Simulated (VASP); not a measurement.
VASP runs on PtRh$_{3}$ (space group P1) share one base input (LDA (Ceperley-Alder, Perdew-Zunger), plane waves, VASP's LDA PAW potentials (set 64)) and change the settings named in each case.

INCAR:
```
ALGO  =  Normal
EDIFF  =  1E-6
ENCUT  =  300
ISIF  =  2
ISMEAR  =  0
LASPH  =  .TRUE.
LCHARG  =  .FALSE.
LMAXMIX  =  6
LREAL  =  .FALSE.
LWAVE  =  .FALSE.
NELM  =  100
PREC  =  Accurate
SIGMA  =  0.1
SYSTEM  =  PtRh3
```

KPOINTS:
```
K-points
0
Gamma
 5 5 6
0 0 0
```

File POSCAR:
```
PtRh3
1
   -1.9191600000     1.9191600000     3.8446450000
    1.9191600000    -1.9191600000     3.8446450000
    1.9191600000     1.9191600000    -3.8446450000
Rh Pt
3 1
Direct
  0.7317790000   0.2659000000   0.5211130000
  0.2592890000   0.7570810000   0.4884300000
  0.4935490000   0.4972820000  -0.0212560000
  0.0153830000  -0.0202630000   0.0117130000
```

POTCAR, in this order: Rh_pv Pt (LDA.64 set). Program: vasp_std.

Task: The input is changed, and against the base run the energy per atom (σ→0) falls by 0.006 eV/atom; the pressure falls by 0.05 GPa; the largest force drops by 0.003 eV/Å. Name the change that produced these shifts.
(A) KPOINTS 4×4×5 Γ-centred mesh
(B) GGA = PS, POTCAR Rh_pv Pt (PBE.64 set)
(C) GGA_COMPAT = .FALSE., LNONCOLLINEAR = .TRUE., LSORBIT = .TRUE., MAGMOM = 0.0 0.0 0.0 0.0 0.0 0.0 0.0 0.0 0.0 0.0 0.0 0.0, program vasp_ncl

Result: A, KPOINTS 4×4×5 Γ-centred mesh

At this cut-off the stress carries a Pulay error, which pulls relaxed volumes low.

The structure comes from a computed database's PtRh3 entry; how it stands against other phases isn't given here. The cell was not relaxed at this level, forces remain on its atoms, and it may have been scaled. The electron count is odd and the run is not spin-polarised, which forces a metal.
